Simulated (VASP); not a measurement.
Input:

```xyz
6
Lattice="3.6499 0.0000 0.0000 0.0000 3.6499 0.0000 0.0000 0.0000 10.9457" Properties=species:S:1:pos:R:3 pbc="T T T"
Zn     0.0000     0.0000     0.0000
Zn     1.8249     1.8249     5.4728
Cl     1.8249     0.0000     1.3512
Cl     1.8249     0.0000     6.8241
Cl     0.0000     1.8249     4.1216
Cl     0.0000     1.8249     9.5945
```

Level of theory: PBEsol GGA, VASP's PBE PAW potentials (set 64) (plane waves; VASP). Run with 400 eV cut-off, 8×8×3 Γ-centred mesh, Gaussian smearing of 0.010 eV, potentials Zn Cl.

Without a dispersion term in the relaxation, distances and binding between the weakly bound layers, chains or molecules are unreliable, and so is what depends on them.

Task: Give the direction-averaged independent-particle dielectric function (no local fields, no excitons; a broadening of 0.1 eV leaves a tail below the gap, and fine structure carries the noise of the k-mesh).

Result: 
```
ħω (eV)     ε₁    ε₂
-------  -----  ----
0.00      3.51  0.00
0.40      3.52  0.00
0.80      3.54  0.01
1.20      3.57  0.01
1.60      3.61  0.01
2.00      3.68  0.02
2.40      3.76  0.02
2.80      3.88  0.03
3.20      4.04  0.05
3.60      4.29  0.10
4.00      4.56  0.28
4.40      4.88  0.66
4.80      4.98  0.77
5.20      4.96  1.11
5.60      5.10  1.65
6.00      5.01  2.85
6.40      4.36  2.77
6.80      4.57  2.54
7.20      4.22  2.98
7.60      4.95  2.74
8.10      5.30  4.65
8.50      2.91  5.47
8.90      2.29  4.75
9.30      1.82  4.46
9.70      1.96  4.69
10.10     1.71  4.41
10.50     0.93  5.69
10.90    -0.37  4.08
11.30    -0.57  4.06
11.70    -1.18  3.51
12.10    -0.92  2.44
12.50    -0.76  2.25
12.90    -0.52  1.98
13.30    -0.46  1.98
13.70    -0.64  1.86
14.10    -0.62  1.54
14.50    -0.44  1.36
14.90    -0.31  1.22
15.30    -0.40  1.18
15.80    -0.25  1.00
```
ε₂ peaks at 6.0 eV (height 2.9), 8.3 eV (height 5.9), 10.6 eV (height 5.7); ε₁(0) averages 3.51, so the electronic refractive index below the gap tends to √3.51 = 1.87.

The structure comes from a computed database's ZnCl2 entry (P4_2/nmc); how it stands against other phases isn't given here. It was relaxed first.
